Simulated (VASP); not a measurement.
# LaN (F-43m) in VASP: further runs, part 2 of 2

VASP 6.6.1. Earlier steps stand in the parts before.

**4. Single point, r2SCAN (23.33 Å³/atom)**

This run uses another cell than the first one, of 23.33 Å³/atom.

File POSCAR:

```
LaN
1.0
    0.0000000000      2.8573471263      2.8573471263
    2.8573471263      0.0000000000      2.8573471263
    2.8573471263      2.8573471263      0.0000000000
La N
1 1
Direct
    0.0000000000      0.0000000000      0.0000000000
    0.2500000000      0.2500000000      0.2500000000
```

File INCAR.step1:

```
PREC = Accurate ; ENCUT = 660
ISMEAR = 0 ; SIGMA = 0.01
LREAL = False ; LASPH = True
NELM = 200 ; NBANDS = 15
GGA = PE ; ALGO = Normal
EDIFF = 1E-5 ; LWAVE = True
LCHARG = False ; GGA_COMPAT = False
LMAXMIX = 6
```

File INCAR.step2:

```
PREC = Accurate ; ENCUT = 660
EDIFF = 1E-6 ; ISMEAR = 0
SIGMA = 0.01 ; LREAL = False
LASPH = True ; NELM = 200
ALGO = Normal ; ISIF = 2
LWAVE = False ; LCHARG = False
METAGGA = R2SCAN ; LMIXTAU = True
NBANDS = 15 ; ISTART = 1
GGA_COMPAT = False ; LMAXMIX = 6
```

File KPOINTS:

```
Automatic mesh
0
Gamma
  6 6 6
```

Potentials or basis: VASP PAW PBE potentials, release 64 (La, N).

Started as:

```
$ cat potpaw_PBE.64/La/POTCAR potpaw_PBE.64/N/POTCAR > POTCAR
$ cp INCAR.step1 INCAR
$ mpirun -np 1 vasp_std > vasp.out
$ cp INCAR.step2 INCAR
$ mpirun -np 1 vasp_std > vasp.out
```

OUTCAR:

```text
PREC = Accurate
   ENCUT = 660
   EDIFF = 1E-6
   ISMEAR = 0
   LREAL = False
   LASPH = True
   NELM = 200
   ISIF = 2
   METAGGA = R2SCAN
   ISTART = 1

 ion  position               nearest neighbor table
   1  0.000  0.000  0.000-   2 2.47   2 2.47   2 2.47   2 2.47
   2  0.250  0.250  0.250-   1 2.47   1 2.47   1 2.47   1 2.47

  LATTYP: Found a face centered cubic cell.
 ALAT       =     5.7146942526

  Lattice vectors:

 A1 = (   0.0000000000,   2.8573471263,   2.8573471263)
 A2 = (   2.8573471263,   0.0000000000,   2.8573471263)
 A3 = (   2.8573471263,   2.8573471263,   0.0000000000)

Analysis of symmetry for initial positions (statically):
=====================================================================
 Subroutine PRICEL returns:
 Original cell was already a primitive cell.

 Routine SETGRP: Setting up the symmetry group for a
 face centered cubic supercell.

 Subroutine GETGRP returns: Found 24 space group operations
 (whereof 24 operations were pure point group operations)
 out of a pool of 48 trial point group operations.

The static configuration has the point symmetry T_d .

Analysis of symmetry for dynamics (positions and initial velocities):
=====================================================================
 Subroutine PRICEL returns:
 Original cell was already a primitive cell.

 Routine SETGRP: Setting up the symmetry group for a
 face centered cubic supercell.

 Subroutine GETGRP returns: Found 24 space group operations
 (whereof 24 operations were pure point group operations)
 out of a pool of 48 trial point group operations.

The dynamic configuration has the point symmetry T_d .

 Subroutine INISYM returns: Found 24 space group operations
 (whereof 24 operations are pure point group operations),
 and found     1 'primitive' translations

----------------------------------------------------------------------------------------

                                     Primitive cell

  volume of cell :      46.6572

  direct lattice vectors                    reciprocal lattice vectors
     0.000000000  2.857347126  2.857347126    -0.174987489  0.174987489  0.174987489
     2.857347126  0.000000000  2.857347126     0.174987489 -0.174987489  0.174987489
     2.857347126  2.857347126  0.000000000     0.174987489  0.174987489 -0.174987489

  length of vectors
     4.040899058  4.040899058  4.040899058     0.303087222  0.303087222  0.303087222

  position of ions in fractional coordinates (direct lattice)
     0.000000000  0.000000000  0.000000000
     0.250000000  0.250000000  0.250000000

  ion indices of the primitive-cell ions
   primitive index   ion index
                 1           1
                 2           2

----------------------------------------------------------------------------------------

 KPOINTS: Automatic mesh

Automatic generation of k-mesh.
 Grid dimensions read from file:
 generate k-points for:    6    6    6

 Generating k-lattice:

  Cartesian coordinates                     Fractional coordinates (reciprocal lattice)
    -0.029164582  0.029164582  0.029164582     0.166666667  0.000000000  0.000000000
     0.029164582 -0.029164582  0.029164582     0.000000000  0.166666667  0.000000000
     0.029164582  0.029164582 -0.029164582     0.000000000  0.000000000  0.166666667
[... 31 lines left out ...]
   number of dos      NEDOS =    301   number of ions     NIONS =      2
   total plane-waves  NPLWV =  46656
   dimension x,y,z NGX =    36 NGY =   36 NGZ =   36
   dimension x,y,z NGXF=    72 NGYF=   72 NGZF=   72
   ions per type =               1   1
   NGX,Y,Z   is equivalent  to a cutoff of  14.81, 14.81, 14.81 a.u.
   NGXF,Y,Z  is equivalent  to a cutoff of  29.62, 29.62, 29.62 a.u.
 SYSTEM =  unknown system
   PREC   = accura    normal or accurate (medium, high low for compatibility)
   ISTART =      1    job   : 0-new  1-cont  2-samecut
   ICHARG =      0    charge: 1-file 2-atom 10-const
   ISPIN  =      1    spin polarized calculation?
   LNONCOLLINEAR =      F non collinear calculations
   LSORBIT =      F    spin-orbit coupling
   LASPH  =      T    aspherical Exc in radial PAW
   ENCUT  =  660.0 eV  48.51 Ry    6.96 a.u.   8.46  8.46  8.46*2*pi/ulx,y,z
   NELM   =    200;   NELMIN=  2; NELMDL=  0     # of ELM steps
   EDIFF  = 0.1E-05   stopping-criterion for ELM
   LREAL  =      F    real-space projection
   EDIFFG = 0.1E-04   stopping-criterion for IOM
   NSW    =      0    number of steps for IOM
   IBRION =     -1    ionic relax: 0-MD 1-quasi-New 2-CG
   NFREE  =      0    steps in history (QN), initial steepest desc. (CG)
   ISIF   =      2    stress and relaxation
   ISYM   =      2    0-nonsym 1-usesym 2-fastsym
   POTIM  = 0.5000    time-step for ionic-motion
   TEBEG  =    0.0;   TEEND  =   0.0 temperature during run
   PSTRESS=    0.0 pullay stress
   NELECT =      16.0000    total number of electrons
   NUPDOWN=      -1.0000    fix difference up-down
   EMIN   =  10.00;   EMAX   =-10.00  energy-range for DOS
   EFERMI =   0.00;   METHOD = LEGACY
   ISMEAR =     0;   SIGMA  =   0.01  broadening in eV -4-tet -1-fermi 0-gaus
   EFERMI_NEDOS =   21; number of points for ismear=-14 and -15
   IALGO  =     38    algorithm
   IMIX   =      4    mixing-type and parameters
     AMIX     =   0.40;   BMIX     =  1.00
     AMIX_MAG =   1.60;   BMIX_MAG =  1.00
  volume/ion in A,a.u.               =      23.33       157.43
  Fermi-wavevector in a.u.,A,eV,Ry     =   1.145887  2.165413 17.865228  1.313057
  Thomas-Fermi vector in A             =   2.282574
   LORBIT       =      0    0 simple, 1 ext, 2 COOP (PROOUT), +10 PAW based schemes
   METAGGA = R2SCAN    functional components
   LHFCALC =     F    Hartree Fock is set to
   AEXX    =    0.0000 exact exchange contribution
   IVDW    =     0    specifies the selected vdW correction
   LEPSILON=     F    determine dielectric tensor
   LRPA    =     F    only Hartree local field effects (RPA)
 non-spin polarized calculation
 Gauss-broadening in eV      SIGMA  =   0.01
  energy-cutoff  :      660.00
  volume of cell :       46.66
 maximum number of plane-waves:      1820
 NGX is ok and might be reduce to    36
   NGX = 17   NGY = 17   NGZ = 17

 number of electron      16.0000000 magnetization

 Free energy of the ion-electron system (eV)
  ---------------------------------------------------
  ext. energy  EPLUGINS =         0.00000000
  ---------------------------------------------------
  free energy    TOTEN  =       -41.81351060 eV

  energy without entropy =      -41.81351060  energy(sigma->0) =      -41.81351060

 E-fermi :   5.4915     XC(G=0):  -9.8679

 val. band max:        5.4183509505   @ k =   0.5000   0.5000   0.0000
 cond. band min:       6.9001693707   @ k =   0.0000   0.0000   0.0000
 fundamental gap:      1.4818184202
 Fermi energy:         5.4914850206

 k-point     1 :       0.0000    0.0000    0.0000
  band No.  band energies     occupation
      1     -26.5979      2.00000
      2      -9.5545      2.00000
      3      -9.5545      2.00000
      4      -9.5545      2.00000
      5      -6.8365      2.00000
      6       3.6128      2.00000
      7       3.6128      2.00000
      8       3.6128      2.00000
      9       6.9002      0.00000
     10       9.5966      0.00000
     11       9.5966      0.00000
     12       9.5966      0.00000
     13      10.1739      0.00000
     14      10.1739      0.00000
[... 257 lines left out ...]
      2     -11.1281      2.00000
      3     -10.0832      2.00000
      4      -9.9387      2.00000
      5      -5.3054      2.00000
      6       3.6672      2.00000
      7       4.8590      2.00000
      8       5.3055      2.00000
      9       7.8943      0.00000
     10       9.0974      0.00000
     11       9.6933      0.00000
     12       9.8123      0.00000
     13       9.9772      0.00000
     14      10.1042      0.00000
     15      10.2335      0.00000

------------------------ aborting loop because EDIFF is reached ----------------------------------------

  FORCE on cell =-STRESS in cart. coord.  units (eV):
  Direction    XX          YY          ZZ          XY          YZ          ZX
  --------------------------------------------------------------------------------------
  -------------------------------------------------------------------------------------
  Total       -1.4259999     -1.4259999     -1.4259999      0.0000000     -0.0000000      0.0000000
  in kB      -48.9678523    -48.9678523    -48.9678523      0.0000000     -0.0000000      0.0000000
  external PRESSURE =     -48.9678523 kB  Pullay stress =       0.0000000 kB

 VOLUME and BASIS-vectors are now :
 -----------------------------------------------------------------------------
  energy-cutoff  :      660.00
  volume of cell :       46.66
      direct lattice vectors                 reciprocal lattice vectors
     0.000000000  2.857347126  2.857347126    -0.174987489  0.174987489  0.174987489
     2.857347126  0.000000000  2.857347126     0.174987489 -0.174987489  0.174987489
     2.857347126  2.857347126  0.000000000     0.174987489  0.174987489 -0.174987489

 POSITION                                       TOTAL-FORCE (eV/Angst)
 -----------------------------------------------------------------------------------
      0.00000      0.00000      0.00000         0.000000      0.000000      0.000000
      1.42867      1.42867      1.42867        -0.000000     -0.000000     -0.000000
 -----------------------------------------------------------------------------------
    total drift:                               -0.000000     -0.000000     -0.000000

  FREE ENERGIE OF THE ION-ELECTRON SYSTEM (eV)
  ---------------------------------------------------
  free  energy   TOTEN  =       -41.8135105986 eV

  energy  without entropy=      -41.8135105986  energy(sigma->0) =      -41.81351060
```

Run time: 92 s. Hardware: 1 thread of Intel Xeon 8481C, shared host; peak memory 0.23 GiB.

What came out:

```
Free energy            : -41.8135 eV
Pressure               : -4.9 GPa
Band gap on the k mesh : 1.48 eV (least direct gap 2.42 eV)
```

Caveat: the cell stands under tension; the structure was generated, so it needn't be the stable form of LaN; the PAW data sets were made with another functional, which shifts forces and pressure a little; spin-orbit coupling is left out, which moves the levels of the heavy elements. A k mesh can miss the band edges.

**5. Summary**

| level | cell | k mesh | cutoff (eV) | gap on the mesh (eV) | pressure (GPa) |
| --- | --- | --- | --- | --- | --- |
| r2SCAN | a = 3.923 Å, angles 60.0°, 2 atoms | 6 × 6 × 6 | 660 | 1.55 | 2.7 |
| PBE | a = 3.963 Å, angles 60.0°, 2 atoms | 8 × 8 × 8 | 600 | 1.19 | 0.2 |
| r2SCAN | a = 4.041 Å, angles 60.0°, 2 atoms | 6 × 6 × 6 | 660 | 1.48 | -4.9 |

Alike in all rows: task single point; potentials or basis VASP PAW PBE potentials, release 64 (La, N); no spin polarisation; smearing gaussian 0.01 eV.

Caveats: the structure was generated, so it needn't be the stable form of LaN; spin-orbit coupling is left out, which moves the levels of the heavy elements; the PAW data sets were made with another functional, which shifts forces and pressure a little (at least some runs); the cell stands under tension (at least some runs).

Total energies depend on the potentials used, so only differences within one code and one set of settings carry meaning.
